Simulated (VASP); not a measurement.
# A VASP study of HgIr (revPBE + D3(BJ)): structure first, properties next, part 2 of 4

Wanted: the relaxed cell of HgIr and its properties. The cell is invented: it takes the structure of a Materials Project entry for ZnIr (space group 187 there), with some of its atoms replaced by other elements, volume scaled by an estimate. It may not be a known or stable phase.

VASP 6.6.1, plane waves and PAW; the level of theory is named at each step.

Still holding for the runs below: This run has no spin polarisation. Its electron count is odd, so without a moment it is a metal by construction. The k-mesh is coarse for a metal.

So far. Step 2 (Rough relaxation of the start cell): It ends with forces that vanish by symmetry and a pressure of -0.15 GPa. The relaxed cell has a = 2.893, c = 4.613 Å (conventional setting).

## 3. Full relaxation (revPBE + D3(BJ))

Level of this step: revPBE with D3(BJ); plane waves and PAW (Hg, Ir); invented cell (VASP).

Properties are meant for the cell that this level of theory prefers, so cell and atoms are relaxed first (ISIF = 3) until forces and stress are small; EDIFFG sets the threshold.

File INCAR:

```
SYSTEM = HgIr
PREC = Accurate
ENCUT = 400
EDIFF = 1E-06
NELM = 100
ISMEAR = 1
SIGMA = 0.2
LREAL = .FALSE.
ALGO = Normal
GGA = RE
IVDW = 12
NBANDS = 16
LORBIT = 11
LWAVE = .FALSE.
LCHARG = .FALSE.
IBRION = 2
NSW = 60
ISIF = 3
EDIFFG = -0.01
```

File POSCAR:

```
HgIr
1.0
    2.8931534129      0.0000000000      0.0000000000
   -1.4465767065      2.5055449025      0.0000000000
    0.0000000000      0.0000000000      4.6126798106
Hg Ir
1 1
Direct
    0.6666666700      0.3333333300      0.5000000000
    0.0000000000      0.0000000000      0.0000000000
```

File KPOINTS:

```
Automatic mesh
0
Gamma
9 9 5
0 0 0
```

Potentials, in the order of the species: Hg and Ir (PBE family, release 64).

Command:

```sh
> mpirun -np 1 vasp_std
```

What it wrote:

```text
[banner, memory and clock lines left out]
running    1 mpi-ranks, on    1 nodes
 distrk:  each k-point on    1 cores,    1 groups
 distr:  one band on    1 cores,    1 groups

 POSCAR found type information on POSCAR HgIr
 POSCAR found :  2 types and       2 ions
 [... a notice as in an earlier step ...]

 LDA part: xc-table for (Slater+PW92), standard interpolation
 POSCAR, INCAR and KPOINTS ok, starting setup
 FFT: planning ... GRIDC
 FFT: planning ... GRID_SOFT
 FFT: planning ... GRID
 WAVECAR not read
 entering main loop
       N       E                     dE             d eps       ncg     rms          rms(c)
DAV:   1     0.140267345649E+03    0.14027E+03   -0.90238E+03  1200   0.103E+03
DAV:   2    -0.447174925523E+01   -0.14474E+03   -0.13805E+03  1160   0.311E+02
DAV:   3    -0.737370767152E+01   -0.29020E+01   -0.28849E+01  1576   0.507E+01
DAV:   4    -0.738851530507E+01   -0.14808E-01   -0.14807E-01  1272   0.323E+00
DAV:   5    -0.738877073341E+01   -0.25543E-03   -0.25543E-03  1568   0.432E-01    0.143E+01
DAV:   6    -0.695407956715E+01    0.43469E+00   -0.72114E-01  1336   0.129E+01    0.101E+01
DAV:   7    -0.687588892542E+01    0.78191E-01   -0.52129E-01  1288   0.768E+00    0.212E+00
DAV:   8    -0.685692748394E+01    0.18961E-01   -0.11548E-01  1456   0.359E+00    0.126E+00
DAV:   9    -0.685492158327E+01    0.20059E-02   -0.11624E-02  1288   0.155E+00    0.177E-01
DAV:  10    -0.685486229095E+01    0.59292E-04   -0.64584E-04  1464   0.226E-01    0.887E-02
DAV:  11    -0.685487116160E+01   -0.88707E-05   -0.28671E-05  1312   0.664E-02    0.774E-03
DAV:  12    -0.685487214390E+01   -0.98230E-06   -0.29826E-06  1464   0.171E-02
   1 F= -.92062668E+01 E0= -.92061004E+01  d E =-.920627E+01
 curvature:   0.00 expect dE= 0.000E+00 dE for cont linesearch  0.000E+00
 trial: gam= 0.00000 g(F)=  0.169E-45 g(S)=  0.356E-02 ort = 0.000E+00 (trialstep = 0.100E+01)
 search vector abs. value=  0.356E-02
 bond charge predicted
       N       E                     dE             d eps       ncg     rms          rms(c)
DAV:   1    -0.686050146010E+01   -0.56303E-02   -0.67218E-01  1288   0.711E+00    0.719E-01
DAV:   2    -0.684882393077E+01    0.11678E-01   -0.15938E-02  1296   0.137E+00    0.280E-01
DAV:   3    -0.684646220289E+01    0.23617E-02   -0.29357E-03  1360   0.510E-01    0.176E-01
DAV:   4    -0.684623762645E+01    0.22458E-03   -0.49167E-04  1344   0.224E-01    0.461E-02
DAV:   5    -0.684622791449E+01    0.97120E-05   -0.58204E-05  1424   0.902E-02    0.329E-02
DAV:   6    -0.684623122729E+01   -0.33128E-05   -0.51715E-06  1376   0.225E-02    0.656E-03
DAV:   7    -0.684623063081E+01    0.59648E-06   -0.28020E-07   672   0.583E-03
   2 F= -.92082116E+01 E0= -.92087509E+01  d E =-.194475E-02
[...]
3 F= -.92082182E+01 E0= -.92088008E+01  d E =-.195143E-02
[...]
4 F= -.92077343E+01 E0= -.92085598E+01  d E =0.483962E-03
 trial-energy change:    0.000484  1 .order    0.000457   -0.001102    0.002016
 step:   0.3460(harm=  0.3579)  dis= 0.00000  next Energy=    -9.208406 (dE=-0.187E-03)
 bond charge predicted
       N       E                     dE             d eps       ncg     rms          rms(c)
DAV:   1    -0.685701027338E+01    0.61093E-02   -0.15189E-01  1192   0.449E+00    0.462E-01
DAV:   2    -0.685256375144E+01    0.44465E-02   -0.10087E-02  1376   0.136E+00    0.216E-01
DAV:   3    -0.685201992612E+01    0.54383E-03   -0.91032E-04  1304   0.414E-01    0.184E-01
DAV:   4    -0.685195525724E+01    0.64669E-04   -0.20153E-04  1496   0.148E-01    0.514E-02
DAV:   5    -0.685194225391E+01    0.13003E-04   -0.33246E-05  1408   0.756E-02    0.163E-02
DAV:   6    -0.685194377156E+01   -0.15176E-05   -0.48895E-06  1376   0.191E-02    0.740E-03
DAV:   7    -0.685194357189E+01    0.19967E-06   -0.25405E-07   608   0.514E-03
   5 F= -.92084013E+01 E0= -.92090813E+01  d E =-.183074E-03
 curvature:  -0.23 expect dE=-0.693E-06 dE for cont linesearch -0.558E-07
 trial: gam=-0.03392 g(F)=  0.921E-44 g(S)=  0.301E-05 ort = 0.184E-04 (trialstep = 0.879E+00)
 search vector abs. value=  0.337E-05
 reached required accuracy - stopping structural energy minimisation
```

The job ended after 22 s (1 MPI rank of AMD EPYC 9R14 (Zen 4), shared host; peak memory 0.12 GiB).

From OUTCAR (step 3):

```text
  LATTYP: Found a hexagonal cell.
 ALAT       =     2.8931534129
 C/A-ratio  =     1.5943433176

The static configuration has the point symmetry D_3h.

 Found     36 irreducible k-points:

   k-points           NKPTS =     36   k-points in BZ     NKDIM =     36   number of bands    NBANDS=     16

   dimension x,y,z NGX =    20 NGY =   20 NGZ =   30
   dimension x,y,z NGXF=    40 NGYF=   40 NGZF=   60

   ENCUT  =  400.0 eV  29.40 Ry    5.42 a.u.   4.72  4.72  7.52*2*pi/ulx,y,z

   NELECT =      21.0000    total number of electrons

 Edisp (eV)   -2.34461

 E-fermi :   6.6101

 k-point     1 :       0.0000    0.0000    0.0000
  band No.  band energies     occupation
    ...
      8       4.3702      2.00000
      9       4.3702      2.00000
     10       5.2923      2.00000
     11       6.5504      1.48127
     12       6.5504      1.48127
     13      10.2717     -0.00000
     14      20.9530      0.00000
     15      23.1846      0.00000
     16      23.5649      0.00000

 k-point     2 :       0.1111   -0.0000    0.0000
  band No.  band energies     occupation
    ...
      7       2.4452      2.00000
      8       4.1744      2.00000
      9       4.6084      2.00000
     10       4.6778      2.00000
     11       6.5220      1.67153
     12       7.7022     -0.00000
     13      10.2538     -0.00000
     14      20.5630      0.00000
     15      22.2366      0.00000
     16      22.7230      0.00000

 Edisp (eV)   -2.35646

  Total       0.00786     0.00786     0.00114    -0.00000     0.00000    -0.00000
  in kB       0.37752     0.37752     0.05493    -0.00000     0.00000    -0.00000
  external pressure =        0.27 kB  Pullay stress =        0.00 kB

  energy-cutoff  :      400.00
  volume of cell :       33.37
      direct lattice vectors                 reciprocal lattice vectors
     2.878354929  0.000000000  0.000000000     0.347420671  0.200583374  0.000000000
    -1.439177464  2.492729031 -0.000000000    -0.000000000  0.401166748  0.000000000
     0.000000000 -0.000000000  4.650673107    -0.000000000  0.000000000  0.215022638

 POSITION                                       TOTAL-FORCE (eV/Angst)
 -----------------------------------------------------------------------------------
      1.43918      0.83091      2.32534        -0.000000      0.000000      0.000000
      0.00000      0.00000      0.00000         0.000000     -0.000000      0.000000
 -----------------------------------------------------------------------------------
    total drift:                               -0.000003      0.000003      0.000000

  FREE ENERGIE OF THE ION-ELECTRON SYSTEM (eV)
  ---------------------------------------------------
  free  energy   TOTEN  =        -9.2084013155 eV

  energy  without entropy=       -9.2104413200  energy(sigma->0) =       -9.20908132

 total charge
# of ion       s       p       d       tot
------------------------------------------
    1        0.753   0.547   9.360  10.660
    2        0.560   0.493   7.019   8.072
--------------------------------------------------
tot          1.313   1.040  16.379  18.732

[... 2 parts as in an earlier step ...]

[... 7 further parts left out ...]
```

Relaxation path:

| step | energy less that of the first step (eV) | largest force (eV/Å) | pressure (GPa) | volume (Å³) |
| --- | --- | --- | --- | --- |
| 1 | 0.0000 | 0.0000 | -0.28 | 33.44 |
| 2 | -0.0019 | 0.0000 | 0.52 | 33.29 |
| 3 | -0.0020 | 0.0000 | 0.56 | 33.29 |
| 4 | -0.0015 | 0.0000 | -0.98 | 33.53 |
| 5 | -0.0021 | 0.0000 | 0.03 | 33.37 |

| conventional cell, symmetrised | before | after | change |
| --- | --- | --- | --- |
| a (Å) | 2.893 | 2.878 | -0.5 % |
| b (Å) | 2.893 | 2.878 | -0.5 % |
| c (Å) | 4.613 | 4.651 | +0.8 % |
| volume (Å³/atom) | 16.72 | 16.68 | -0.2 % |

Final coordinates:

```xyz
2
Lattice="2.8784 0.0000 0.0000 -1.4392 2.4927 0.0000 0.0000 0.0000 4.6507" Properties=species:S:1:pos:R:3 pbc="T T T"
Hg    1.4392    0.8309    2.3253
Ir    0.0000    0.0000    0.0000
```

This step gave:

```yaml
irreducible_k_points: 36
free_energy_toten: -9.208 eV
energy_at_zero_smearing: -9.209 eV
fermi_energy: 6.610 eV
pressure: 0.02700 GPa
scf_cycles_over_all_ionic_steps: 37
```

It ends with forces that vanish by symmetry and a pressure of 0.03 GPa.

## 4. Single point with fields (revPBE + D3(BJ))

A single point on the relaxed cell gives a clean self-consistent state, with density, ELF and potential written out.

Edit INCAR of step 3 so:

```diff
@@ -14,6 +14,5 @@
 LWAVE = .FALSE.
-LCHARG = .FALSE.
-IBRION = 2
-NSW = 60
-ISIF = 3
-EDIFFG = -0.01
+LCHARG = .TRUE.
+ISIF = 2
+LELF = .TRUE.
+LVHAR = .TRUE.
```

File POSCAR:

```
HgIr
1.0
    2.8783549287      0.0000000000      0.0000000000
   -1.4391774644      2.4927290308      0.0000000000
    0.0000000000      0.0000000000      4.6506731072
Hg Ir
1 1
Direct
    0.6666666700      0.3333333300      0.5000000000
    0.0000000000      0.0000000000      0.0000000000
```

KPOINTS is that of step 3.

Command:

```sh
> mpirun -np 1 vasp_std
```

What it wrote:

```text
[... set-up lines as in an earlier step ...]
 entering main loop
       N       E                     dE             d eps       ncg     rms          rms(c)
DAV:   1     0.140836792394E+03    0.14084E+03   -0.88810E+03  1176   0.103E+03
DAV:   2    -0.435042795591E+01   -0.14519E+03   -0.13781E+03  1176   0.310E+02
DAV:   3    -0.738350245072E+01   -0.30331E+01   -0.30228E+01  1576   0.515E+01
DAV:   4    -0.739828779734E+01   -0.14785E-01   -0.14785E-01  1288   0.327E+00
DAV:   5    -0.739856832081E+01   -0.28052E-03   -0.28052E-03  1584   0.450E-01    0.143E+01
DAV:   6    -0.695230686441E+01    0.44626E+00   -0.71907E-01  1312   0.131E+01    0.101E+01
DAV:   7    -0.686918478031E+01    0.83122E-01   -0.50793E-01  1264   0.762E+00    0.216E+00
DAV:   8    -0.685350437785E+01    0.15680E-01   -0.89749E-02  1464   0.318E+00    0.118E+00
DAV:   9    -0.685197163741E+01    0.15327E-02   -0.99816E-03  1304   0.144E+00    0.175E-01
DAV:  10    -0.685190909883E+01    0.62539E-04   -0.61798E-04  1464   0.225E-01    0.926E-02
DAV:  11    -0.685191675831E+01   -0.76595E-05   -0.32140E-05  1280   0.686E-02    0.712E-03
DAV:  12    -0.685191771966E+01   -0.96134E-06   -0.26005E-06  1496   0.161E-02
   1 F= -.92083755E+01 E0= -.92090553E+01  d E =0.203959E-02
```

Elapsed: 7.8 s, on 1 MPI rank; peak memory 0.12 GiB.

Parts of OUTCAR (step 4):

```text
  LATTYP: Found a hexagonal cell.
 ALAT       =     2.8783549287
 C/A-ratio  =     1.6157399704

The static configuration has the point symmetry D_3h.

 Found     36 irreducible k-points:

   ENCUT  =  400.0 eV  29.40 Ry    5.42 a.u.   4.69  4.69  7.58*2*pi/ulx,y,z

   NELECT =      21.0000    total number of electrons

 E-fermi :   6.6104

 k-point     1 :       0.0000    0.0000    0.0000
  band No.  band energies     occupation
    ...
      8       4.3705      2.00000
      9       4.3705      2.00000
     10       5.2923      2.00000
     11       6.5507      1.48103
     12       6.5507      1.48103
     13      10.2719     -0.00000
     14      20.9531      0.00000
     15      23.1847      0.00000
     16      23.5650      0.00000

 k-point     2 :       0.1111    0.0000    0.0000
  band No.  band energies     occupation
    ...
      7       2.4455      2.00000
      8       4.1747      2.00000
      9       4.6086      2.00000
     10       4.6780      2.00000
     11       6.5223      1.67134
     12       7.7024     -0.00000
     13      10.2539     -0.00000
     14      20.5631      0.00000
     15      22.2367      0.00000
     16      22.7230      0.00000

 Edisp (eV)   -2.35646

  Total      -0.00151    -0.00151    -0.00493     0.00000     0.00000     0.00000
  in kB      -0.07245    -0.07245    -0.23692     0.00000     0.00000     0.00000
  external pressure =       -0.13 kB  Pullay stress =        0.00 kB

  energy-cutoff  :      400.00
  volume of cell :       33.37
      direct lattice vectors                 reciprocal lattice vectors
     2.878354929  0.000000000  0.000000000     0.347420671  0.200583374  0.000000000
    -1.439177464  2.492729031  0.000000000     0.000000000  0.401166748  0.000000000
     0.000000000  0.000000000  4.650673107     0.000000000  0.000000000  0.215022638

 POSITION                                       TOTAL-FORCE (eV/Angst)
 -----------------------------------------------------------------------------------
      1.43918      0.83091      2.32534        -0.000000      0.000000      0.000000
      0.00000      0.00000      0.00000         0.000000      0.000000      0.000000
 -----------------------------------------------------------------------------------
    total drift:                               -0.000003      0.000003      0.000000

  FREE ENERGIE OF THE ION-ELECTRON SYSTEM (eV)
  ---------------------------------------------------
  free  energy   TOTEN  =        -9.2083754633 eV

  energy  without entropy=       -9.2104150541  energy(sigma->0) =       -9.20905533

 total charge
# of ion       s       p       d       tot
------------------------------------------
    1        0.753   0.548   9.360  10.661
    2        0.560   0.493   7.019   8.072
--------------------------------------------------
tot          1.313   1.040  16.379  18.732

[... 3 parts as in an earlier step ...]

[... 7 further parts left out ...]
```

This step gave:

* electronic steps: 12
* pressure: -0.01273 GPa

Valence electrons inside each PAW sphere by angular momentum. Sphere charges, by row:

| atom | s (e) | p (e) | d (e) | tot (e) |
| --- | --- | --- | --- | --- |
| Hg1 | 0.753 | 0.548 | 9.36 | 10.66 |
| Ir2 | 0.56 | 0.493 | 7.019 | 8.072 |

Electrostatic potential energy in the ac plane at fractional y = 0.000, with atoms of Ir within 0.2 Å of it. With pseudopotentials it is smooth inside the atoms' cores, unlike the true potential.

Ten even steps from '_' (-49 eV) to '@' (1 eV):
```
______::==##@@@@@@@@##==::____
____..--++%%@@@@@@@@%%++--..__
::::--++##%%@@@@@@@@%%##++--::
==++++##%%@@@@@@@@@@@@%%##++++
####%%%%@@@@@@@@@@@@@@@@%%%%##
%%@@@@@@@@@@@@@@@@@@@@@@@@@@@@
@@@@@@@@@@@@@@@@@@@@@@@@@@@@@@
@@@@@@@@@@@@%%%%%%%%@@@@@@@@@@
@@@@@@@@@@%%%%%%%%%%%%@@@@@@@@
@@@@@@@@%%%%########%%%%@@@@@@
@@@@@@@@%%############%%@@@@@@
@@@@@@%%%%####****####%%%%@@@@
@@@@@@@@%%############%%@@@@@@
@@@@@@@@%%%%########%%%%@@@@@@
@@@@@@@@@@%%%%%%%%%%%%@@@@@@@@
@@@@@@@@@@@@%%%%%%%%@@@@@@@@@@
@@@@@@@@@@@@@@@@@@@@@@@@@@@@@@
%%@@@@@@@@@@@@@@@@@@@@@@@@@@@@
####%%%%@@@@@@@@@@@@@@@@%%%%##
==++++##%%@@@@@@@@@@@@%%##++++
::::--++##%%@@@@@@@@%%##++--::
____..--++%%@@@@@@@@%%++--..__
______::==##@@@@@@@@##==::____
______..==##%%@@@@%%##==..____
```
Columns run along a (2.9 Å; values clipped at the 3rd and 97th percentile), rows up along c (4.7 Å). Atoms in or near the plane, at fractional coordinates: Ir at (0.00, 0.00).

Valence density in the ac plane at fractional y = 0.000, with atoms of Ir within 0.2 Å of it. It is the smooth field of the valence electrons, not physical close to the nuclei.

Ten even steps from '0' (0.2 e/Å³) to '9' (2.8 e/Å³):
```
986531000013568
776421000012467
554321000012345
333210000001233
111100000000111
000000000000000
000000000000000
000000000000000
000001111110000
000001233210000
000012344321000
000012344321000
000012344321000
000001233210000
000001111110000
000000000000000
000000000000000
000000000000000
111100000000111
333210000001233
554321000012345
776421000012467
986531000013568
997531000013579
```
Columns run along a (2.9 Å), rows up along c (4.7 Å). Atoms in or near the plane, at fractional coordinates: Ir at (0.00, 0.00).

ELF in the ac plane at fractional y = 0.000, with atoms of Ir within 0.2 Å of it. It is the smooth field of the valence electrons, not physical close to the nuclei.

Values, 22 rows by 15 columns, each cell a mean:
```
0.00 0.00 0.01 0.08 0.20 0.30 0.33 0.37 0.37 0.33 0.30 0.20 0.08 0.01 0.00
0.01 0.02 0.07 0.18 0.29 0.33 0.31 0.33 0.33 0.31 0.33 0.29 0.18 0.07 0.02
0.07 0.10 0.19 0.30 0.35 0.32 0.28 0.29 0.29 0.28 0.32 0.35 0.30 0.19 0.10
0.18 0.21 0.29 0.34 0.34 0.29 0.26 0.26 0.26 0.26 0.29 0.34 0.34 0.29 0.21
0.26 0.27 0.30 0.31 0.29 0.26 0.24 0.23 0.23 0.24 0.26 0.29 0.31 0.30 0.27
0.26 0.26 0.27 0.27 0.25 0.24 0.23 0.23 0.23 0.23 0.24 0.25 0.27 0.27 0.26
0.24 0.24 0.25 0.24 0.24 0.24 0.26 0.27 0.27 0.26 0.24 0.24 0.24 0.25 0.24
0.22 0.22 0.22 0.22 0.25 0.29 0.32 0.34 0.34 0.32 0.29 0.25 0.22 0.22 0.22
0.19 0.20 0.20 0.23 0.28 0.34 0.37 0.38 0.38 0.37 0.34 0.28 0.23 0.20 0.20
0.18 0.19 0.20 0.24 0.32 0.38 0.38 0.37 0.37 0.38 0.38 0.32 0.24 0.20 0.19
0.18 0.18 0.19 0.25 0.33 0.38 0.38 0.37 0.36 0.38 0.38 0.33 0.25 0.19 0.18
0.18 0.18 0.20 0.24 0.32 0.38 0.38 0.37 0.37 0.38 0.38 0.32 0.24 0.19 0.18
0.19 0.20 0.20 0.23 0.29 0.35 0.37 0.38 0.38 0.37 0.35 0.29 0.23 0.20 0.20
0.22 0.22 0.22 0.22 0.25 0.29 0.33 0.34 0.34 0.33 0.29 0.25 0.22 0.22 0.22
0.24 0.24 0.24 0.24 0.24 0.24 0.26 0.27 0.27 0.26 0.24 0.24 0.24 0.24 0.24
0.25 0.26 0.26 0.26 0.25 0.24 0.23 0.23 0.23 0.23 0.24 0.25 0.26 0.26 0.26
0.26 0.27 0.30 0.30 0.28 0.26 0.24 0.23 0.23 0.24 0.26 0.28 0.30 0.30 0.27
0.19 0.22 0.29 0.34 0.33 0.29 0.26 0.26 0.26 0.26 0.29 0.33 0.34 0.29 0.22
0.08 0.11 0.20 0.30 0.35 0.32 0.28 0.29 0.29 0.28 0.32 0.35 0.30 0.20 0.11
0.01 0.02 0.08 0.19 0.30 0.33 0.31 0.33 0.33 0.31 0.33 0.30 0.19 0.08 0.02
0.00 0.00 0.02 0.08 0.21 0.31 0.33 0.37 0.37 0.33 0.31 0.21 0.08 0.02 0.00
0.32 0.00 0.00 0.04 0.16 0.29 0.34 0.39 0.39 0.34 0.29 0.16 0.04 0.00 0.00
```
Columns run along a (2.9 Å), rows up along c (4.7 Å). Atoms in or near the plane, at fractional coordinates: Ir at (0.00, 0.00).

In this run the pressure is -0.01 GPa, small enough to go on.

[end of part 2 of 4]

[Lines on the potential files, build, host, timing and source positions are cut from VASP's logs without a mark.]

[Logs are printed without paths, hosts, clocks, repeated set-up lines and the standing remarks that a program may print on its own settings, such as how far it seeks lower states.]

[Hosts, paths, dates, database ids (printed as entryN), source tags and the programs' standing remarks are cut or masked in the printed files.]

[A measured line is paired with the nearest computed mode of its activity, which favours agreement.]

[In band tables of VASP the shares of atoms and orbitals are scaled to a sum of 1 inside the atoms' spheres.]
